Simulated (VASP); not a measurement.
VASP runs on CuAu (space group P4/mmm) share one base input (PBE GGA, plane waves, VASP's PBE PAW potentials (set 64)) and change the settings named in each case.

INCAR:
```
! general
SYSTEM  = CuAu
PREC    = Accurate
ENCUT   = 300
LREAL   = .FALSE.
LASPH   = .TRUE.

! electronic loop
EDIFF   = 1E-6
NELM    = 100
ALGO    = Normal
LMAXMIX = 6

! smearing
ISMEAR  = 0
SIGMA   = 0.136

! functional
GGA     = PE

! ions
ISIF    = 2

! output
LWAVE   = .FALSE.
LCHARG  = .FALSE.
```

File POSCAR:
```
CuAu
1
    2.7802880000     0.0000000000     0.0000000000
    0.0000000000     2.7802880000     0.0000000000
    0.0000000000     0.0000000000     3.4931440000
Cu Au
1 1
Direct
  0.5000000000   0.5000000000   0.5000000000
  0.0000000000   0.0000000000   0.0000000000
```

KPOINTS:
```
Automatic mesh
0
Gamma
16 16 12
0 0 0
```

POTCAR, in this order: Cu Au (PBE.64 set). Program: vasp_std.

```tsv
change	E(σ→0) (eV/atom)	pressure (GPa)	−TS (eV)
base run	-3.4521	17.99	-0.0050
GGA = PS	-4.1608	8.38	-0.0049
GGA_COMPAT = .FALSE., LNONCOLLINEAR = .TRUE., LSORBIT = .TRUE., MAGMOM = 0.0 0.0 0.0 0.0 0.0 0.0, program vasp_ncl	-3.6112	17.15	-0.0050
KPOINTS 5×5×4 Γ-centred mesh	-3.5004	17.42	-0.0074
```
 Energies of different potentials or functionals have different zeros.  Unless said otherwise, spin-orbit coupling is left out, though it shifts the bands of the heavy elements here. At 300 eV the pressure can carry a Pulay error.

Left out are runs that ran out of time, are held back, or changed the cell or the kind of run, fixed moments of cells without a moment, rows past the twelfth, gaps on odd meshes, pressures of charged cells and columns that move by less than the noise.

The structure comes from a computed database's CuAu entry; how it stands against other phases isn't given here. The cell was not relaxed at this level, its lattice was scaled by up to 2.5 %.
